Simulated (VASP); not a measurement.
Output of a VASP run:

**OSZICAR**
```
       N       E                     dE             d eps       ncg     rms          rms(c)
DAV:   1     0.143964974565E+03    0.14396E+03   -0.98147E+03  5496   0.179E+03
DAV:   2    -0.859010085312E+01   -0.15256E+03   -0.14996E+03  5590   0.403E+02
DAV:   3    -0.176563815194E+02   -0.90663E+01   -0.89937E+01  9056   0.104E+02
DAV:   4    -0.178894509771E+02   -0.23307E+00   -0.23099E+00  6636   0.140E+01
DAV:   5    -0.178986652283E+02   -0.92143E-02   -0.92095E-02  8208   0.257E+00    0.133E+01
DAV:   6    -0.160807067635E+02    0.18180E+01   -0.13362E+01  6900   0.558E+01    0.680E+00
DAV:   7    -0.183897448132E+02   -0.23090E+01   -0.28367E+01  9146   0.507E+01    0.228E+01
DAV:   8    -0.156044218534E+02    0.27853E+01   -0.16522E+01  8344   0.395E+01    0.167E+00
DAV:   9    -0.156367798153E+02   -0.32358E-01   -0.29548E-01  7656   0.533E+00    0.189E+00
DAV:  10    -0.156217427321E+02    0.15037E-01   -0.89132E-02  8200   0.374E+00    0.464E-01
DAV:  11    -0.156202495062E+02    0.14932E-02   -0.72238E-03  7042   0.103E+00    0.275E-01
DAV:  12    -0.156197948211E+02    0.45469E-03   -0.17721E-03  8612   0.369E-01    0.790E-02
DAV:  13    -0.156197236023E+02    0.71219E-04   -0.17990E-04  6704   0.126E-01    0.379E-02
DAV:  14    -0.156197148115E+02    0.87908E-05   -0.61174E-05  8052   0.674E-02    0.653E-03
DAV:  15    -0.156197149759E+02   -0.16442E-06   -0.29577E-06  6012   0.231E-02    0.116E-03
DAV:  16    -0.156197151373E+02   -0.16141E-06   -0.99112E-08  4314   0.380E-03    0.644E-04
DAV:  17    -0.156197151226E+02    0.14700E-07   -0.19839E-08  3116   0.217E-03
   1 F= -.15619715E+02 E0= -.15619148E+02  d E =-.170040E-02
```

File OUTCAR:
```
------------------------ aborting loop because EDIFF is reached ----------------------------------------
  FORCE on cell =-STRESS in cart. coord.  units (eV):
  Direction    XX          YY          ZZ          XY          YZ          ZX
  --------------------------------------------------------------------------------------
  Total        0.1402447      0.1402447      0.1017207      0.0000000      0.0000000      0.0000000
  in kB        8.6129656      8.6129656      6.2470587      0.0000000      0.0000000      0.0000000
  external PRESSURE =       7.8243300 kB  Pullay stress =       0.0000000 kB
  volume of cell :       26.09
      direct lattice vectors                 reciprocal lattice vectors
     2.965842447  0.000000000  0.000000000     0.337172327  0.000000000  0.000000000
     0.000000000  2.965842447  0.000000000     0.000000000  0.337172327  0.000000000
     0.000000000  0.000000000  2.965842447     0.000000000  0.000000000  0.337172327
 POSITION                                       TOTAL-FORCE (eV/Angst)
 -----------------------------------------------------------------------------------
      0.00000      0.00000      0.07500         0.000000     -0.000000     -0.344441
      1.48292      1.48292      1.48292        -0.000000      0.000000      0.344441
 -----------------------------------------------------------------------------------
    total drift:                                0.000000      0.000000      0.000240
  FREE ENERGIE OF THE ION-ELECTRON SYSTEM (eV)
  ---------------------------------------------------
  free  energy   TOTEN  =       -15.6197151226 eV

  energy  without entropy=      -15.6180147229  energy(sigma->0) =      -15.61914832
```
(Selected blocks of OUTCAR.)

POSCAR:
```
TiCo
1
    2.9658424470     0.0000000000     0.0000000000
    0.0000000000     2.9658424470     0.0000000000
    0.0000000000     0.0000000000     2.9658424470
Ti Co
1 1
Direct
  0.0000000000   0.0000000000   0.0252879245
  0.5000000000   0.5000000000   0.5000000000
```

Question: Write an INCAR and KPOINTS that could have produced this output.

Answer: Several could match; the one computed here: the input of the run itself, PBE GGA, plane waves, VASP's PBE PAW potentials (set 64).

### INCAR
```
ALGO  =  Normal
EDIFF  =  1E-7
ENCUT  =  480
GGA  =  PE
ISIF  =  2
ISMEAR  =  1
LASPH  =  .TRUE.
LCHARG  =  .FALSE.
LMAXMIX  =  4
LREAL  =  .FALSE.
LWAVE  =  .FALSE.
NELM  =  100
PREC  =  Accurate
SIGMA  =  0.1
SYSTEM  =  TiCo
```

**KPOINTS**
```
Automatic mesh
0
Gamma
12 12 12
0 0 0
```

POTCAR, in this order: Ti_sv Co (PBE.64 set). Program: vasp_std.

The compound is TiCo in the CsCl type structure. This cell was strained or had an atom moved on purpose. The run is not spin-polarised, so no magnetic state was tried. The electron count is odd and the run is not spin-polarised, which forces a metal.
